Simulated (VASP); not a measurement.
Given:

```
Be2C
1.0
    0.00000     2.16408     2.16408
    2.16408     0.00000     2.16408
    2.16408     2.16408     0.00000
Be C
2 1
Cartesian
  1.08204   1.08204   1.08204
  3.24612   3.24612   3.24612
  0.00000   0.00000   0.00000
```

These are r2SCAN meta-GGA, VASP's PBE PAW potentials (set 64) (plane waves; VASP) values and carry that method's errors. Numerical set-up: 520 eV cut-off, 10×10×10 Γ-centred mesh, tetrahedra with Blöchl corrections, potentials Be C.

### Question
Give the energies of bands 2 to 7 at the high-symmetry points, in eV from the valence-band maximum.

### Answer

| band | Γ | X | U | L | W |
|---|---|---|---|---|---|
| 2 | 0.00 | -7.13 | -7.09 | -9.08 | -6.42 |
| 3 | 0.00 | -4.91 | -6.61 | -1.90 | -6.19 |
| 4 | 0.00 | -4.91 | -4.14 | -1.90 | -6.19 |
| 5 | 4.62 | 1.52 | 3.72 | 5.53 | 6.28 |
| 6 | 4.62 | 6.17 | 8.93 | 5.53 | 8.83 |
| 7 | 4.62 | 14.40 | 12.51 | 7.56 | 10.26 |

The gap is indirect, 1.52 eV, from the valence maximum at Γ to the conduction minimum at X.

The compound is Be2C in the antifluorite structure. It was relaxed first.
